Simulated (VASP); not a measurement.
These are PBE GGA, VASP's PBE PAW potentials (set 64) (plane waves; VASP) values and carry that method's errors.

VASP ran on this input.

INCAR:
```
SYSTEM = GaGe63
PREC = Normal
ENCUT = 400
EDIFF = 1E-5
NELM = 100
ALGO = Fast
LREAL = Auto
LASPH = .TRUE.
ISMEAR = 0
SIGMA = 0.05
GGA = PE
LMAXMIX = 4
LWAVE = .TRUE.
LCHARG = .FALSE.
NELMIN = 4
ISYM = 0
NELECT = 254.0
IBRION = 2
ISIF = 2
NSW = 60
EDIFFG = -0.03
```

**POSCAR**
```
GaGe63
1.0
 11.5673955220   0.0000000000   0.0000000000
  0.0000000000  11.5673955220   0.0000000000
  0.0000000000   0.0000000000  11.5673955220
Ge Ga
63 1
Cart
  5.7836977610   0.0000000000   0.0000000000
  7.2296222012   1.4459244402   1.4459244402
  8.6755466415   2.8918488805   0.0000000000
 10.1214710818   4.3377733208   1.4459244402
  8.6755466415   0.0000000000   2.8918488805
 10.1214710818   1.4459244402   4.3377733208
  0.0000000000   0.0000000000   0.0000000000
  1.4459244402   1.4459244402   1.4459244402
  2.8918488805   2.8918488805   0.0000000000
  4.3377733208   4.3377733208   1.4459244402
  5.7836977610   5.7836977610   0.0000000000
  7.2296222012   7.2296222012   1.4459244402
  8.6755466415   8.6755466415   0.0000000000
 10.1214710818  10.1214710818   1.4459244402
  2.8918488805   0.0000000000   2.8918488805
  4.3377733208   1.4459244402   4.3377733208
  5.7836977610   2.8918488805   2.8918488805
  7.2343879682   4.3855466643   4.3783864464
  8.6755466415   5.7836977610   2.8918488805
 10.1214710818   7.2296222012   4.3377733208
  5.7836977610   0.0000000000   5.7836977610
  7.2296222012   1.4459244402   7.2296222012
  8.6755466415   2.8918488805   5.7836977610
 10.1214710818   4.3377733208   7.2296222012
  8.6755466415   0.0000000000   8.6755466415
 10.1214710818   1.4459244402  10.1214710818
  0.0000000000   5.7836977610   0.0000000000
  1.4459244402   7.2296222012   1.4459244402
  2.8918488805   8.6755466415   0.0000000000
  4.3377733208  10.1214710818   1.4459244402
  0.0000000000   2.8918488805   2.8918488805
  1.4459244402   4.3377733208   4.3377733208
  2.8918488805   5.7836977610   2.8918488805
  4.3485888356   7.2491363975   4.3419028810
  5.7836977610   8.6755466415   2.8918488805
  7.2296222012  10.1214710818   4.3377733208
  0.0000000000   0.0000000000   5.7836977610
  1.4459244402   1.4459244402   7.2296222012
  2.8918488805   2.8918488805   5.7836977610
  4.3501851361   4.3856507708   7.2465453009
  7.2052959685   7.1877597969   7.2473897208
  8.6755466415   8.6755466415   5.7836977610
 10.1214710818  10.1214710818   7.2296222012
  2.8918488805   0.0000000000   8.6755466415
  4.3377733208   1.4459244402  10.1214710818
  5.7836977610   2.8918488805   8.6755466415
  7.2296222012   4.3377733208  10.1214710818
  8.6755466415   5.7836977610   8.6755466415
 10.1214710818   7.2296222012  10.1214710818
  0.0000000000   8.6755466415   2.8918488805
  1.4459244402  10.1214710818   4.3377733208
  0.0000000000   5.7836977610   5.7836977610
  1.4459244402   7.2296222012   7.2296222012
  2.8918488805   8.6755466415   5.7836977610
  4.3377733208  10.1214710818   7.2296222012
  0.0000000000   2.8918488805   8.6755466415
  1.4459244402   4.3377733208  10.1214710818
  2.8918488805   5.7836977610   8.6755466415
  4.3377733208   7.2296222012  10.1214710818
  5.7836977610   8.6755466415   8.6755466415
  7.2296222012  10.1214710818  10.1214710818
  0.0000000000   8.6755466415   8.6755466415
  1.4459244402  10.1214710818  10.1214710818
  5.7782610851   5.7555311529   5.8231194449
```

KPOINTS:
```
Automatic mesh
0
Gamma
1 1 1
0 0 0
```

POTCAR, in this order: Ge Ga (PBE.64 set). Program: vasp_gam.

Output

**OSZICAR**
```
       N       E                     dE             d eps       ncg     rms          rms(c)
DAV:   1     0.146067109117E+04    0.14607E+04   -0.89695E+04   320   0.111E+03
DAV:   2    -0.829161808384E+02   -0.15436E+04   -0.14825E+04   424   0.195E+02
DAV:   3    -0.276258845691E+03   -0.19334E+03   -0.18565E+03   384   0.688E+01
DAV:   4    -0.283069365075E+03   -0.68105E+01   -0.67072E+01   376   0.132E+01
DAV:   5    -0.283234205293E+03   -0.16484E+00   -0.16376E+00   408   0.185E+00    0.162E+01
RMM:   6    -0.281777413842E+03    0.14568E+01   -0.75813E-01   320   0.155E+00    0.983E+00
RMM:   7    -0.281085001255E+03    0.69241E+00   -0.20524E+00   321   0.269E+00    0.714E-01
RMM:   8    -0.281129686368E+03   -0.44685E-01   -0.14351E-01   324   0.839E-01    0.308E-01
RMM:   9    -0.281142458703E+03   -0.12772E-01   -0.31091E-02   331   0.351E-01    0.181E-01
RMM:  10    -0.281145982616E+03   -0.35239E-02   -0.83717E-03   322   0.172E-01    0.500E-02
RMM:  11    -0.281146059892E+03   -0.77276E-04   -0.18407E-03   343   0.675E-02    0.207E-02
RMM:  12    -0.281146115858E+03   -0.55966E-04   -0.31398E-04   331   0.322E-02    0.120E-02
RMM:  13    -0.281146135819E+03   -0.19962E-04   -0.11650E-04   304   0.184E-02    0.289E-03
RMM:  14    -0.281146138745E+03   -0.29251E-05   -0.24267E-05   210   0.772E-03
   1 F= -.28114614E+03 E0= -.28110079E+03  d E =-.281146E+03
       N       E                     dE             d eps       ncg     rms          rms(c)
DAV:   1    -0.281180626980E+03   -0.34491E-01   -0.78821E-01   352   0.149E+00    0.310E-01
RMM:   2    -0.281185845953E+03   -0.52190E-02   -0.57185E-02   320   0.385E-01    0.105E-01
RMM:   3    -0.281186678821E+03   -0.83287E-03   -0.83417E-03   339   0.147E-01    0.513E-02
RMM:   4    -0.281186744470E+03   -0.65649E-04   -0.11523E-03   334   0.543E-02    0.212E-02
RMM:   5    -0.281186766605E+03   -0.22135E-04   -0.24640E-04   329   0.233E-02    0.898E-03
RMM:   6    -0.281186769665E+03   -0.30603E-05   -0.37255E-05   222   0.960E-03
   2 F= -.28118677E+03 E0= -.28114136E+03  d E =-.406309E-01
       N       E                     dE             d eps       ncg     rms          rms(c)
DAV:   1    -0.281191131127E+03   -0.43645E-02   -0.27567E-01   344   0.888E-01    0.185E-01
RMM:   2    -0.281192972598E+03   -0.18415E-02   -0.20203E-02   320   0.231E-01    0.626E-02
RMM:   3    -0.281193265134E+03   -0.29254E-03   -0.29314E-03   335   0.881E-02    0.304E-02
RMM:   4    -0.281193289292E+03   -0.24157E-04   -0.40924E-04   334   0.326E-02    0.128E-02
RMM:   5    -0.281193296925E+03   -0.76334E-05   -0.84806E-05   269   0.139E-02
   3 F= -.28119330E+03 E0= -.28114794E+03  d E =-.471582E-01
       N       E                     dE             d eps       ncg     rms          rms(c)
DAV:   1    -0.281195280546E+03   -0.19913E-02   -0.39158E-02   352   0.368E-01    0.705E-02
RMM:   2    -0.281195513446E+03   -0.23290E-03   -0.27725E-03   320   0.941E-02    0.244E-02
RMM:   3    -0.281195550625E+03   -0.37179E-04   -0.41276E-04   337   0.366E-02    0.124E-02
RMM:   4    -0.281195554104E+03   -0.34795E-05   -0.59248E-05   252   0.137E-02
   4 F= -.28119555E+03 E0= -.28115007E+03  d E =-.225718E-02
       N       E                     dE             d eps       ncg     rms          rms(c)
DAV:   1    -0.281196149866E+03   -0.59924E-03   -0.47040E-02   336   0.403E-01    0.764E-02
RMM:   2    -0.281196434822E+03   -0.28496E-03   -0.33433E-03   320   0.104E-01    0.267E-02
RMM:   3    -0.281196482488E+03   -0.47666E-04   -0.50394E-04   339   0.405E-02    0.145E-02
RMM:   4    -0.281196486900E+03   -0.44126E-05   -0.70768E-05   265   0.150E-02
   5 F= -.28119649E+03 E0= -.28115088E+03  d E =-.318998E-02
       N       E                     dE             d eps       ncg     rms          rms(c)
DAV:   1    -0.281197405402E+03   -0.92291E-03   -0.22791E-02   352   0.284E-01    0.466E-02
RMM:   2    -0.281197497451E+03   -0.92049E-04   -0.11568E-03   320   0.619E-02    0.175E-02
RMM:   3    -0.281197515126E+03   -0.17675E-04   -0.18974E-04   337   0.247E-02    0.943E-03
RMM:   4    -0.281197517253E+03   -0.21261E-05   -0.26592E-05   209   0.937E-03
   6 F= -.28119752E+03 E0= -.28115194E+03  d E =-.103035E-02
```

OUTCAR:
```
------------------------ aborting loop because EDIFF is reached ----------------------------------------
  FORCE on cell =-STRESS in cart. coord.  units (eV):
  Direction    XX          YY          ZZ          XY          YZ          ZX
  --------------------------------------------------------------------------------------
  Total       10.3391253     10.2996560     10.3559603     -0.0981602      0.2216679     -0.3221882
  in kB       10.7025589     10.6617021     10.7199856     -0.1016107      0.2294598     -0.3335135
  external PRESSURE =      10.6947489 kB  Pullay stress =       0.0000000 kB
  volume of cell :     1547.77
      direct lattice vectors                 reciprocal lattice vectors
    11.567395522  0.000000000  0.000000000     0.086449884  0.000000000  0.000000000
     0.000000000 11.567395522  0.000000000     0.000000000  0.086449884  0.000000000
     0.000000000  0.000000000 11.567395522     0.000000000  0.000000000  0.086449884
 POSITION                                       TOTAL-FORCE (eV/Angst)
 -----------------------------------------------------------------------------------
      5.78420      0.00103      0.00101         0.000069     -0.002135      0.005909
      7.22996      1.44575      1.44694         0.010810     -0.015126     -0.005567
      8.67472      2.89133     11.56541        -0.001717      0.001818     -0.003426
     10.12358      4.33589      1.44418         0.003333     -0.004314      0.001912
      8.67479     11.56228      2.89355        -0.005882     -0.008912      0.009184
     10.12398      1.44368      4.33586         0.003827     -0.002152     -0.006198
      0.00011     11.56711      0.00005        -0.000756      0.001862     -0.001672
      1.44445      1.44513      1.44503         0.003843      0.003804      0.002521
      2.89389      2.89271      0.00534         0.010194      0.005922      0.016716
      4.34209      4.34100      1.45220         0.001481     -0.000114      0.002190
      5.78343      5.78274      0.00050        -0.000495      0.004088      0.000744
      7.22680      7.22726      1.44786        -0.000302      0.001360      0.005759
      8.67490      8.67492      0.00366        -0.003178     -0.002837      0.006588
     10.12236     10.12320      1.44488        -0.002206     -0.003249      0.002853
      2.89398      0.00646      2.89397         0.007855      0.016103      0.007726
      4.34200      1.45465      4.34150         0.004821     -0.005440      0.008362
      5.79415      2.90081      2.90115        -0.004051     -0.006700     -0.012852
      7.22705      4.35163      4.35106         0.000426     -0.010021     -0.010076
      8.67502      5.78176      2.89375        -0.002018     -0.002504      0.000995
     10.11754      7.22943      4.34246         0.001700     -0.008962     -0.005454
      5.78368      0.00009      5.78319        -0.000956      0.002712     -0.001208
      7.22605      1.44966      7.22686         0.000552      0.001820     -0.003638
      8.67492      2.89383      5.78085         0.001811     -0.000745     -0.000584
     10.12092      4.33983      7.22753        -0.007040      0.000226     -0.000275
      8.67412      0.00451      8.67372        -0.003031      0.007830     -0.002925
     10.12225      1.44519     10.12277        -0.003007     -0.000103     -0.002040
     11.56719      5.78300      0.00179        -0.000634      0.004298      0.006312
      1.44368      7.23149      1.44481        -0.005243      0.003568      0.001513
      2.89187      8.67557     11.56526         0.000647     -0.000470     -0.001603
      4.33509     10.12550      1.44369        -0.001031      0.007106      0.004064
      0.00514      2.89304      2.89324         0.012660      0.006833      0.008780
      1.45106      4.34146      4.34106        -0.004342     -0.001087     -0.000939
      2.89782      5.79005      2.89710        -0.006927      0.005506     -0.008611
      4.34523      7.22882      4.34539        -0.003101     -0.008831     -0.003383
      5.78124      8.67445      2.89336         0.000295      0.006572     -0.004339
      7.22860     10.11749      4.34294        -0.010350     -0.002177     -0.004326
     11.56668     11.56707      5.78362         0.000051     -0.003135      0.001643
      1.44410      1.44408      7.23069        -0.010719     -0.014426      0.010463
      2.89583      2.89639      5.79136        -0.005432      0.003055      0.007436
      4.33514      4.34611      7.23758         0.011745      0.001544     -0.018176
      7.22382      7.22043      7.23577        -0.006914     -0.001583     -0.007928
      8.66844      8.66710      5.79350         0.007673      0.009227      0.001089
     10.12121     10.12262      7.23032         0.010444      0.015854      0.011184
      2.89293     11.56323      8.67453         0.002674     -0.008025     -0.003222
      4.33580      1.44289     10.12485        -0.009471     -0.002128      0.006148
      5.78058      2.89246      8.67605        -0.009902      0.008363     -0.005376
      7.22686      4.33882     10.12164         0.001932      0.001152     -0.007072
      8.67790      5.78251      8.67904        -0.001606      0.009325     -0.000240
     10.12580      7.23233     10.12588        -0.000017      0.004870     -0.000077
     11.56350      8.67514      2.89324        -0.009444     -0.004558      0.004837
      1.44289     10.12564      4.33557         0.000348      0.006667     -0.003392
      0.00031      5.78328      5.78290        -0.000852      0.003519     -0.000183
      1.44635      7.22920      7.22605         0.009026     -0.003288      0.001980
      2.89392      8.67474      5.77954        -0.004243      0.004910     -0.003682
      4.34037     10.11980      7.22766         0.000518     -0.005474     -0.004998
     11.56483      2.89166      8.67480        -0.006432      0.000858     -0.000417
      1.44016      4.33502     10.12769         0.000005     -0.005602      0.008946
      2.88612      5.78567      8.68193         0.004202     -0.012546     -0.006473
      4.33969      7.22976     10.12246        -0.002191     -0.006731     -0.007624
      5.78639      8.67497      8.67661         0.002586      0.000594      0.000153
      7.23132     10.12555     10.12494         0.007147      0.008944      0.005132
      0.00332      8.67551      8.67395         0.000898     -0.000931      0.000581
      1.44450     10.12310     10.12270        -0.000018     -0.001547     -0.003052
      5.77828      5.78396      5.79195         0.009934     -0.004460     -0.000691
 -----------------------------------------------------------------------------------
    total drift:                                0.035571     -0.006706      0.023665
  FREE ENERGIE OF THE ION-ELECTRON SYSTEM (eV)
  ---------------------------------------------------
  free  energy   TOTEN  =      -281.1975172526 eV

  energy  without entropy=     -281.1063653975  energy(sigma->0) =     -281.15194133

 reached required accuracy - stopping structural energy minimisation
```
(Selected blocks of OUTCAR.)

CONTCAR:
```
GaGe63
   1.00000000000000
    11.5673955220000000    0.0000000000000000    0.0000000000000000
     0.0000000000000000   11.5673955220000000    0.0000000000000000
     0.0000000000000000    0.0000000000000000   11.5673955220000000
  Ge              Ga
    63     1
Direct
     0.5000433307455541    0.0000890217793495    0.0000874610083351
     0.6250290314584824    0.1249850616603946    0.1250879272847197
     0.7499283082256317    0.2499548873209333    0.9998282426896027
     0.8751826268227789    0.3748370229541300    0.1248487659822264
     0.7499342585661931    0.9995581413984221    0.2501473149751127
     0.8752167768238931    0.1248060262643669    0.3748346975845286
     0.0000096619632283    0.9999753370440150    0.0000040268926003
     0.1248721520512533    0.1249309256382125    0.1249224134288674
     0.2501760281115203    0.2500743006891827    0.0004614951508444
     0.3753733700169997    0.3752792557102308    0.1255427516633703
     0.4999769332104951    0.4999168001161856    0.0000432758779489
     0.6247555902849324    0.6247958236532737    0.1251669989777943
     0.7499442792851253    0.7499461173980722    0.0003162058783144
     0.8750766863276238    0.8751498145628995    0.1249096447580050
     0.2501840619206924    0.0005583728265414    0.2501837998154994
     0.3753651946871854    0.1257541163889585    0.3753222985120473
     0.5009039741040521    0.2507745974668999    0.2508044467515571
     0.6247776037153931    0.3761977927548263    0.3761484649146469
     0.7499540537382107    0.4998326858863012    0.2501641190763947
     0.8746597439645016    0.6249836178362698    0.3754050597994404
     0.4999983060472601    0.0000082027565729    0.4999557161577656
     0.6246909284688954    0.1253233559096489    0.6247612827119440
     0.7499455115470072    0.2501715270748497    0.4997535076430802
     0.8749520875340618    0.3751774882007538    0.6248194699407266
     0.7498767592757741    0.0003896190565823    0.7498419618047207
     0.8750670072766551    0.1249362348077397    0.8751124225835809
     0.9999820041848417    0.4999394788410477    0.0001550516742056
     0.1248061143914935    0.6251610659373942    0.1249035214060743
     0.2500021113467452    0.7500020856754379    0.9998151020347028
     0.3747679935892906    0.8753483856195223    0.1248068024156047
     0.0004445625948377    0.2501029521414492    0.2501206800103040
     0.1254441695850108    0.3753189595565082    0.3752841471899407
     0.2505166119247278    0.5005490268589026    0.2504538502310075
     0.3756449883770963    0.6249306542137132    0.3756583602771608
     0.4997878655795656    0.7499056128613112    0.2501306970258972
     0.6249112463439042    0.8746561386576623    0.3754467923060649
     0.9999381590743229    0.9999722037097329    0.4999935486154477
     0.1248423443198519    0.1248407780416694    0.6250918814057387
     0.2503442563570640    0.2503928873927964    0.5006622644366818
     0.3747720816919067    0.3757207883493234    0.6256876690230083
     0.6244988089831992    0.6242053445409868    0.6255313127074322
     0.7493860200585202    0.7492696056399005    0.5008474398982745
     0.8749775022317796    0.8750992560484149    0.6250600693480536
     0.2500933819837509    0.9996395613739786    0.7499121747205616
     0.3748295378207823    0.1247374261131294    0.8752921063898124
     0.4997303534331239    0.2500532286675177    0.7500437353838539
     0.6247612287613952    0.3750903219902036    0.8750142263331285
     0.7502038497892948    0.4998971254976619    0.7503023447827523
     0.8753743753306695    0.6252341501890372    0.8753809102591521
     0.9996632139261646    0.7499645598137455    0.2501205691140742
     0.1247376983114898    0.8753604571739365    0.3748092149470810
     0.0000266437409100    0.4999637547569751    0.4999312851571829
     0.1250364219379003    0.6249635493608542    0.6246913972337171
     0.2501790677972344    0.7499300994046724    0.4996405707985393
     0.3752244750224065    0.8748552157404421    0.6248306026994921
     0.9997780503650798    0.2499840010457524    0.7499353026406799
     0.1245015498923357    0.3747616215449186    0.8755372593923166
     0.2495049733338793    0.5001702671472746    0.7505518769645388
     0.3751659312526661    0.6250121252463480    0.8750855654861441
     0.5002325847964473    0.7499500853553184    0.7500915861015707
     0.6251467897690853    0.8753528417086595    0.8753000196616574
     0.0002874127640863    0.7499966306290436    0.7498617219037291
     0.1248767451938971    0.8751411459154271    0.8751062694918912
     0.4995316079698376    0.5000224600837218    0.5007132986688577
```

The cell is charged, with a uniform compensating background. The supercell is sampled at Γ alone, which is coarse: total energies, pressure and levels can be off, energies of defects by several tenths of an eV.

The cell is a supercell with a defect, built from Ge (diamond): Ga_Ge, charge +1. Ga is a shallow acceptor in Ge, so +1 is not a charge state bound to the defect: the electrons are missing from the host's bands. PBE leaves no gap in this cell, and several levels at the band edges are partly filled, so the energy is that of a metallic state. The run is not spin-polarised, so no state with unpaired spins was tried.
